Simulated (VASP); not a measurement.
Here is the system:

```
SrCl2
1.0
    0.00000     3.49974     3.49974
    3.49974     0.00000     3.49974
    3.49974     3.49974     0.00000
Sr Cl
1 2
Direct
  0.98461   0.01405   0.00064
  0.75206   0.74343   0.74504
  0.26333   0.24252   0.25432
```

Computed with PBE GGA, VASP's PBE PAW potentials (set 64) (plane waves; VASP). Numerical set-up: 300 eV cut-off, 6×6×6 Γ-centred mesh, Gaussian smearing of 0.010 eV, potentials Sr_sv Cl.

At this cut-off the stress carries a Pulay error, which pulls relaxed volumes low.

Q: Give the force on each atom (eV/Å).

A: 
| atom | Fx | Fy | Fz |
|---|---|---|---|
| Sr1 | -0.220 | 0.217 | 0.036 |
| Cl2 | 0.161 | 0.039 | 0.083 |
| Cl3 | 0.060 | -0.256 | -0.119 |

Q: Give the stress tensor in GPa (positive for a compressed cell).

A: 
```
 0.60  -0.30  -0.33
-0.30   0.64  -0.10
-0.33  -0.10   0.64
```
The pressure is its mean diagonal, 0.63 GPa.

The structure comes from a computed database's SrCl2 entry; how it stands against other phases isn't given here. The cell was not relaxed at this level, atoms are displaced from their ideal sites.
